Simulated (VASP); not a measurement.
# ScIn3N2 (P-3m1) in VASP: further runs

Runs on ScIn3N2. Level: PBE. Tasks: relaxation of cell and atoms.

Program: VASP 6.6.1. These are calculated values, not measurements. Logs are shortened: lines on timing, memory, paths and dates and some standing lists are left out, and cuts for length are marked.

## (1) The crystal as given

It takes space group P-3m1 (No. 164, trigonal). The conventional cell has a = 5.590 Å, b = 5.590 Å, c = 4.762 Å, α = 90.00°, β = 90.00°, γ = 120.00°. Sc (site symmetry -3m) is surrounded by 6 N at 3.34 Å and 12 In at 3.67 Å. In (site symmetry 2/m) has 2 N at 2.21 Å as nearest neighbours. N (site symmetry 3m) has 3 In at 2.21 Å as nearest neighbours.

The cell was built by a generator and needn't be a form met in nature.

## (2) Relaxation of cell and atoms, PBE

Contents of INCAR:

```
  PREC = Normal
  ENCUT = 520
  EDIFF = 1E-4
  ISMEAR = 0
  SIGMA = 0.15
  LREAL = F
  LASPH = T
  NELM = 60
  ALGO = Fast
  ISIF = 3
  LWAVE = F
  LCHARG = F
  GGA = PE
  IBRION = 2
  NSW = 24
  EDIFFG = -0.08
```

Contents of KPOINTS:

```
regular mesh
0
Gamma
  3 3 3
```

Contents of POSCAR:

```
ScIn3N2
1.0
    5.5904016700      0.0000000000      0.0000000000
   -2.7952008300      4.8414298600      0.0000000000
    0.0000000000      0.0000000000      4.7615419600
Sc In N
1 3 2
Direct
    0.0000000000      0.0000000000      0.5000000000
    0.0000000000      0.5000000000      0.0000000000
    0.5000000000      0.0000000000      0.0000000000
    0.5000000000      0.5000000000      0.0000000000
    0.3333333300      0.6666666700      0.6836842300
    0.6666666700      0.3333333300      0.3163157700
```

Potentials or basis: VASP PAW PBE potentials, release 64 (Sc_sv, In_d, N).

Launch:

```console
cat potpaw_PBE.64/Sc_sv/POTCAR potpaw_PBE.64/In_d/POTCAR potpaw_PBE.64/N/POTCAR > POTCAR
mpirun -np 1 vasp_std > vasp.out
```

OUTCAR:

```text
PREC = Normal
   ENCUT = 520
   EDIFF = 1E-4
   ISMEAR = 0
   LREAL = F
   LASPH = T
   NELM = 60
   ISIF = 3
   GGA = PE
   IBRION = 2
   NSW = 24
   EDIFFG = -0.08

 ion  position               nearest neighbor table
   1  0.000  0.000  0.500-   2 3.67   2 3.67   2 3.67   2 3.67   4 3.67   4 3.67   4 3.67   4 3.67
                             3 3.67   3 3.67   3 3.67   3 3.67
   2  0.000  0.500  0.000-   5 2.21   6 2.21   3 2.80   3 2.80   4 2.80   4 2.80   1 3.67   1 3.67
                             1 3.67   1 3.67
   3  0.500  0.000  0.000-   5 2.21   6 2.21   4 2.80   4 2.80   2 2.80   2 2.80   1 3.67   1 3.67
                             1 3.67   1 3.67
   4  0.500  0.500  0.000-   5 2.21   6 2.21   3 2.80   3 2.80   2 2.80   2 2.80   1 3.67   1 3.67
                             1 3.67   1 3.67
   5  0.333  0.667  0.684-   3 2.21   2 2.21   4 2.21
   6  0.667  0.333  0.316-   3 2.21   2 2.21   4 2.21

  LATTYP: Found a hexagonal cell.
 ALAT       =     5.5904016700
 C/A-ratio  =     0.8517352135

  Lattice vectors:

 A1 = (   5.5904016700,   0.0000000000,   0.0000000000)
 A2 = (  -2.7952008300,   4.8414298600,   0.0000000000)
 A3 = (   0.0000000000,   0.0000000000,   4.7615419600)

Analysis of symmetry for initial positions (statically):
=====================================================================
 Subroutine PRICEL returns:
 Original cell was already a primitive cell.

 Routine SETGRP: Setting up the symmetry group for a
 hexagonal supercell.

 Subroutine GETGRP returns: Found 12 space group operations
 (whereof 12 operations were pure point group operations)
 out of a pool of 24 trial point group operations.

The static configuration has the point symmetry D_3d.

Analysis of symmetry for dynamics (positions and initial velocities):
=====================================================================
 Subroutine PRICEL returns:
 Original cell was already a primitive cell.

 Routine SETGRP: Setting up the symmetry group for a
 hexagonal supercell.

 Subroutine GETGRP returns: Found 12 space group operations
 (whereof 12 operations were pure point group operations)
 out of a pool of 24 trial point group operations.

The dynamic configuration has the point symmetry D_3d.

 Subroutine INISYM returns: Found 12 space group operations
 (whereof 12 operations are pure point group operations),
 and found     1 'primitive' translations

----------------------------------------------------------------------------------------

                                     Primitive cell

  volume of cell :     128.8737
[... 98 lines left out ...]
     AMIX     =   0.40;   BMIX     =  1.00
     AMIX_MAG =   1.60;   BMIX_MAG =  1.00
  volume/ion in A,a.u.               =      21.48       144.95
  Fermi-wavevector in a.u.,A,eV,Ry     =   1.268831  2.397743 21.904460  1.609932
  Thomas-Fermi vector in A             =   2.401905
   LORBIT       =      0    0 simple, 1 ext, 2 COOP (PROOUT), +10 PAW based schemes
   GGA     = PE    functional components
   LHFCALC =     F    Hartree Fock is set to
   AEXX    =    0.0000 exact exchange contribution
   IVDW    =     0    specifies the selected vdW correction
   LEPSILON=     F    determine dielectric tensor
   LRPA    =     F    only Hartree local field effects (RPA)
 conjugate gradient relaxation of ions
 non-spin polarized calculation
 RMM-DIIS sequential band-by-band and
 Gauss-broadening in eV      SIGMA  =   0.15
  energy-cutoff  :      520.00
  volume of cell :      128.87
 maximum number of plane-waves:      3497
   NGX = 21   NGY = 21   NGZ = 17

--------------------------------------- Ionic step        1  -------------------------------------------

 number of electron      60.0000056 magnetization

 Free energy of the ion-electron system (eV)
  ---------------------------------------------------
  ext. energy  EPLUGINS =         0.00000000
  ---------------------------------------------------
  free energy    TOTEN  =       -24.13006144 eV

  energy without entropy =      -24.07381186  energy(sigma->0) =      -24.10193665

------------------------ aborting loop because EDIFF is reached ----------------------------------------

  FORCE on cell =-STRESS in cart. coord.  units (eV):
  Direction    XX          YY          ZZ          XY          YZ          ZX
  --------------------------------------------------------------------------------------
  -------------------------------------------------------------------------------------
  Total        5.0133712      5.0133712     -5.9612361      0.0000000      0.0000000      0.0000000
  in kB       62.3269930     62.3269929    -74.1109931      0.0000001      0.0000000      0.0000000
  external PRESSURE =      16.8476642 kB  Pullay stress =       0.0000000 kB
[... 101 lines left out ...]
  FREE ENERGIE OF THE ION-ELECTRON SYSTEM (eV)
  ---------------------------------------------------
  free  energy   TOTEN  =       -25.2692584060 eV

  energy  without entropy=      -25.2420300531  energy(sigma->0) =      -25.25564423

 E-fermi :   5.4139     XC(G=0):  -9.7311

 val. band max:        5.3628571758   @ k =   0.0000   0.0000   0.0000
 cond. band min:       5.5344991849   @ k =   0.0000   0.3333   0.3333
 fundamental gap:      0.1716420091
 Fermi energy:         5.4138675462

 k-point     1 :       0.0000    0.0000    0.0000
  band No.  band energies     occupation
      1     -45.5552      2.00000
      2     -24.2381      2.00000
      3     -24.2381      2.00000
      4     -23.9327      2.00000
      5     -10.5092      2.00000
      6      -9.4925      2.00000
[... 262 lines left out ...]
     35       6.8153      0.00000
     36       6.8565      0.00000

[... ionic steps 4 to 17 ...]

--------------------------------------- Ionic step       18  -------------------------------------------

 number of electron      60.0000114 magnetization

------------------------ aborting loop because EDIFF is reached ----------------------------------------
[... 75 lines left out ...]
--------------------------------------- Ionic step       20  -------------------------------------------

 number of electron      60.0000108 magnetization

 Free energy of the ion-electron system (eV)
  ---------------------------------------------------
  ext. energy  EPLUGINS =         0.00000000
  ---------------------------------------------------
  free energy    TOTEN  =       -27.21826807 eV

  energy without entropy =      -27.18908715  energy(sigma->0) =      -27.20367761

 E-fermi :   7.6535     XC(G=0): -10.8708

 val. band max:        7.6489571146   @ k =   0.0000   0.0000   0.0000
 cond. band min:       8.1337646068   @ k =   0.3333   0.3333   0.3333
 fundamental gap:      0.4848074922
 Fermi energy:         7.6535384696

 k-point     1 :       0.0000    0.0000    0.0000
  band No.  band energies     occupation
      1     -42.8745      2.00000
      2     -21.5972      2.00000
      3     -21.5972      2.00000
      4     -21.1899      2.00000
      5      -8.2724      2.00000
      6      -7.3536      2.00000
[... 295 lines left out ...]
  FREE ENERGIE OF THE ION-ELECTRON SYSTEM (eV)
  ---------------------------------------------------
  free  energy   TOTEN  =       -27.2182680684 eV

  energy  without entropy=      -27.1890871549  energy(sigma->0) =      -27.20367761

 reached required accuracy - stopping structural energy minimisation
```

CONTCAR:

```text
ScIn3N2
   1.00000000000000
     5.9544376287207674    0.0000000000990067   -0.0000000000000001
    -2.9772188089490510    5.1566942477379021    0.0000000000000000
    -0.0000000000000000    0.0000000000000000    3.4508945119188250
  Sc              In              N
     1     3     2
Direct
     0.0000000000000000    0.0000000000000000    0.5000000000000000
     0.0000000000000000    0.5000000000000000    0.0000000000000000
     0.5000000000000000    0.0000000000000000    0.0000000000000000
     0.5000000000000000    0.5000000000000000    0.0000000000000000
     0.3333333300000021    0.6666666699999979    0.4955134408194181
     0.6666666699999979    0.3333333300000021    0.5044865591805818

  0.00000000E+00  0.00000000E+00  0.00000000E+00
  0.00000000E+00  0.00000000E+00  0.00000000E+00
  0.00000000E+00  0.00000000E+00  0.00000000E+00
  0.00000000E+00  0.00000000E+00  0.00000000E+00
  0.00000000E+00  0.00000000E+00  0.00000000E+00
  0.00000000E+00  0.00000000E+00  0.00000000E+00
```

Run time: 5 min. Hardware: 1 thread of Intel Xeon Platinum 8488C (Sapphire Rapids), shared host; peak memory 0.19 GiB.

Results:

* Free energy: -27.2183 eV
* Relaxed volume: 17.66 Å³/atom
* Relaxed cell: a = 5.954 Å, b = 5.954 Å, c = 3.451 Å, α = 90.00°, β = 90.00°, γ = 120.00°
* Space group after relaxing (to 0.05 Å): P6/mmm (No. 191)
* Energy gained by relaxing: 514.7 meV/atom
* Ionic steps: 20
* Pressure after relaxing: 0.0 GPa
* Largest force after relaxing: 0.063 eV/Å
* Band gap on the k mesh: none (metal or under the smearing width)

Forces on the atoms (eV/Å):
```
Sc   0.000  0.000  0.000
In   0.000  0.000  0.000
In   0.000  0.000  0.000
In   0.000  0.000  0.000
N    0.000  0.000  0.063
N    0.000  0.000 -0.063
```

Step by step:
```
step  energy change (eV)  largest force (eV/Å)  pressure (GPa)  volume (Å³)
   1              0.0000                1.0149            1.68       128.87
   2             -0.6849                0.4634           -2.93       132.79
   3             -1.1392                0.0989           -6.23       136.10
   4             -1.4644                0.3565          -10.05       140.51
   5             -1.3954                0.1685           -8.43       138.94
   6             -1.7840                0.0413           -7.62       134.01
   7             -2.3765                0.4379           -3.09       118.13
   8             -2.3811                0.4187           -4.25       121.14
   9             -2.3878                0.4325           -3.93       120.11
  10             -2.4862                0.6952           -1.95       117.01
  11             -2.5330                1.0152            0.37       113.70
  12             -2.5345                1.0819            1.12       113.02
  13             -2.6052                1.0254            0.54       112.49
  14             -2.7830                0.8245           -0.51       110.82
  15             -2.9376                0.4160           -0.77       107.13
  16             -3.0359                0.0966            1.60       104.17
  17             -3.0394                0.0378            2.00       103.70
  18             -3.0766                0.0912           -1.64       108.00
  19             -3.0810                0.0553           -0.62       106.92
  20             -3.0882                0.0630            0.00       105.96
```

Final structure:
```cif
data_structure
_symmetry_space_group_name_H-M 'P 1'
_symmetry_Int_Tables_number 1
_cell_length_a 5.9544
_cell_length_b 5.9544
_cell_length_c 3.4509
_cell_angle_alpha 90.000
_cell_angle_beta 90.000
_cell_angle_gamma 120.000
_cell_volume 105.96
loop_
_atom_site_label
_atom_site_type_symbol
_atom_site_fract_x
_atom_site_fract_y
_atom_site_fract_z
_atom_site_occupancy
Sc1 Sc 0.00000 0.00000 0.50000 1
In1 In 0.00000 0.50000 0.00000 1
In2 In 0.50000 0.00000 0.00000 1
In3 In 0.50000 0.50000 0.00000 1
N1 N 0.33333 0.66667 0.49551 1
N2 N 0.66667 0.33333 0.50449 1
```

Caveat: the k mesh is coarse (spacing up to 0.44 Å⁻¹), so the values aren't converged; the volume moved by over 15 % at a fixed basis, so the end points are rough; the relaxation stopped at a loose force limit of 0.08 eV/Å, so its end isn't a converged minimum.

## (3) Relaxation of cell and atoms, PBE

This run uses another cell than the first one, of 17.98 Å³/atom, 0.837 times its volume.

INCAR is that of step 2.

Contents of KPOINTS:

```
regular mesh
0
Gamma
  3 3 4
```

Contents of POSCAR:

```
ScIn3N2
1.0
    6.0279990100      0.0000000000      0.0000000000
   -3.0139995100      5.2204002800      0.0000000000
    0.0000000000      0.0000000000      3.4273839700
Sc In N
1 3 2
Direct
    0.0000000000      0.0000000000      0.0000000000
    0.5000000000      0.0000000000      0.5000000000
    0.5000000000      0.5000000000      0.5000000000
    0.0000000000      0.5000000000      0.5000000000
    0.3333333300      0.6666666700      0.0000000000
    0.6666666700      0.3333333300      0.0000000000
```

Potentials or basis: VASP PAW PBE potentials, release 64 (Sc_sv, In_d, N).

Launch:

```console
cat potpaw_PBE.64/Sc_sv/POTCAR potpaw_PBE.64/In_d/POTCAR potpaw_PBE.64/N/POTCAR > POTCAR
mpirun -np 1 vasp_std > vasp.out
```

Wall time 54 s (1 thread of Intel Xeon Platinum 8488C (Sapphire Rapids), shared host); peak memory 0.18 GiB.

The run converged. Its results:

| Item | Value |
| --- | --- |
| Free energy | -27.2874 eV |
| Relaxed volume | 17.69 Å³/atom |
| Relaxed cell | a = 6.048 Å, b = 6.048 Å, c = 3.349 Å, α = 90.00°, β = 90.00°, γ = 120.00° |
| Space group after relaxing (to 0.05 Å) | P6/mmm (No. 191) |
| Energy gained by relaxing | 4.3 meV/atom |
| Ionic steps | 4 |
| Pressure after relaxing | 0.3 GPa |
| Band gap on the k mesh | none (metal or under the smearing width) |

Stress tensor (GPa, compression positive):
```
0.49 0.00 0.00
0.00 0.49 0.00
0.00 0.00 0.00
```

The path:
| step | energy change (eV) | largest force (eV/Å) | pressure (GPa) | volume (Å³) |
| --- | --- | --- | --- | --- |
| 1 | 0.0000 | 0.0000 | -1.29 | 107.85 |
| 2 | -0.0187 | 0.0000 | 0.65 | 105.60 |
| 3 | -0.0188 | 0.0000 | 0.71 | 105.60 |
| 4 | -0.0255 | 0.0000 | 0.33 | 106.11 |

Final structure:
```
CELL_PARAMETERS angstrom
6.04844 0.00000 0.00000
-3.02422 5.23810 0.00000
0.00000 0.00000 3.34922
ATOMIC_POSITIONS crystal
Sc 0.00000 0.00000 0.00000
In 0.50000 0.00000 0.50000
In 0.50000 0.50000 0.50000
In 0.00000 0.50000 0.50000
N 0.33333 0.66667 0.00000
N 0.66667 0.33333 0.00000
```

Levels at points of the mesh, in eV from the Fermi level:
| k point | band 26 | band 27 | band 28 | band 29 | band 30 | band 31 | band 32 | band 33 | band 34 | band 35 |
| --- | --- | --- | --- | --- | --- | --- | --- | --- | --- | --- |
| (0.00, 0.00, 0.00) | -4.32 | -3.09 | -1.30 | -0.18 | 0.27 | 0.27 | 1.13 | 1.13 | 1.61 | 1.80 |
| (0.00, 0.00, 0.50) | -1.84 | -1.84 | -1.82 | -1.82 | -1.35 | -1.35 | -0.53 | 0.47 | 1.35 | 1.35 |

Caveat: the k mesh is coarse (spacing up to 0.46 Å⁻¹), so the values aren't converged; the relaxation stopped at a loose force limit of 0.08 eV/Å, so its end isn't a converged minimum.

## (4) Relaxation of cell and atoms, PBE

This run uses another cell than the first one, of 21.06 Å³/atom, 0.980 times its volume.

INCAR is that of step 3.

Contents of KPOINTS:

```
regular mesh
0
Gamma
  3 3 3
```

Contents of POSCAR:

```
ScIn3N2
1.0
    3.4163029300     -3.9136101900      0.0000000000
    3.4163029300      3.9136101900      0.0000000000
    0.0000000000      0.0000000000      4.7252877000
Sc In N
1 3 2
Direct
    0.0000000000      0.0000000000      0.0000000000
    0.6994837300      0.3005162700      0.5000000000
    0.3005162700      0.6994837300      0.5000000000
    0.0000000000      0.0000000000      0.5000000000
    0.0000000000      0.5000000000      0.5000000000
    0.5000000000      0.0000000000      0.5000000000
```

Launch:

```console
cat potpaw_PBE.64/Sc_sv/POTCAR potpaw_PBE.64/In_d/POTCAR potpaw_PBE.64/N/POTCAR > POTCAR
mpirun -np 1 vasp_std > vasp.out
```

Wall time 6.2 min (1 thread of Intel Xeon Platinum 8488C (Sapphire Rapids), shared host); peak memory 0.19 GiB.

It converged, with:

```yaml
Free_energy: -23.7464 eV
Relaxed_volume: 30.78 Å³/atom
Relaxed_cell: a = 5.859 Å, b = 5.859 Å, c = 5.560 Å, α = 90.00°, β = 90.00°, γ = 104.57°
Space_group_after_relaxing_to_0.05_Å: Cmmm (No. 65)
Energy_gained_by_relaxing: 1613.4 meV/atom
Ionic_steps: 16
Pressure_after_relaxing: 0.0 GPa
Largest_force_after_relaxing: 0.077 eV/Å
Band_gap_on_the_k_mesh: none (metal or under the smearing width)
```

Forces on the atoms (eV/Å):
```
Sc   0.000  0.000  0.000
In   0.000  0.077  0.000
In   0.000 -0.077  0.000
In   0.000  0.000  0.000
N    0.000  0.000  0.000
N    0.000  0.000  0.000
```

Stress tensor (GPa, compression positive):
```
-0.05  0.00  0.00
 0.00 -0.01  0.00
 0.00  0.00  0.11
```

Step by step:
| step | energy change (eV) | largest force (eV/Å) | pressure (GPa) | volume (Å³) |
| --- | --- | --- | --- | --- |
| 1 | 0.0000 | 9.8376 | 49.63 | 126.35 |
| 2 | 1.1119 | 2.3628 | -8.36 | 283.63 |
| 3 | -4.9397 | 1.1988 | 1.66 | 177.76 |
| 4 | -8.2920 | 0.8463 | 0.61 | 180.80 |
| 5 | -8.5783 | 0.8721 | 0.80 | 179.09 |
| 6 | -9.2809 | 0.7466 | -1.11 | 188.04 |
| 7 | -9.4022 | 0.6981 | -1.58 | 192.49 |
| 8 | -9.4091 | 0.6659 | -1.54 | 193.18 |
| 9 | -9.5712 | 0.7996 | 0.55 | 185.90 |
| 10 | -9.5881 | 0.8246 | 0.70 | 184.04 |
| 11 | -9.5898 | 0.9168 | 1.99 | 180.31 |
| 12 | -9.6603 | 0.2559 | 1.31 | 180.53 |
| 13 | -9.6678 | 0.0015 | 1.12 | 180.59 |
| 14 | -9.6685 | 0.0452 | 1.05 | 180.60 |
| 15 | -9.6796 | 0.0748 | 0.37 | 183.12 |
| 16 | -9.6806 | 0.0771 | 0.02 | 184.70 |

Final structure:
```cif
data_structure
_symmetry_space_group_name_H-M 'P 1'
_symmetry_Int_Tables_number 1
_cell_length_a 5.8589
_cell_length_b 5.8589
_cell_length_c 5.5596
_cell_angle_alpha 90.000
_cell_angle_beta 90.000
_cell_angle_gamma 104.572
_cell_volume 184.70
loop_
_atom_site_label
_atom_site_type_symbol
_atom_site_fract_x
_atom_site_fract_y
_atom_site_fract_z
_atom_site_occupancy
Sc1 Sc 0.00000 0.00000 0.00000 1
In1 In 0.64445 0.35555 0.50000 1
In2 In 0.35555 0.64445 0.50000 1
In3 In 0.00000 0.00000 0.50000 1
N1 N 0.00000 0.50000 0.50000 1
N2 N 0.50000 0.00000 0.50000 1
```

Levels at points of the mesh, in eV from the Fermi level:
```csv
k point,band 26,band 27,band 28,band 29,band 30,band 31,band 32,band 33,band 34,band 35
"(0.00, 0.00, 0.00)",-2.74,-2.46,-1.78,-1.18,-0.22,0.26,0.31,0.38,0.40,1.34
```

Caveat: the k mesh is coarse (spacing up to 0.44 Å⁻¹), so the values aren't converged; the volume moved by over 15 % at a fixed basis, so the end points are rough; the relaxation stopped at a loose force limit of 0.08 eV/Å, so its end isn't a converged minimum.
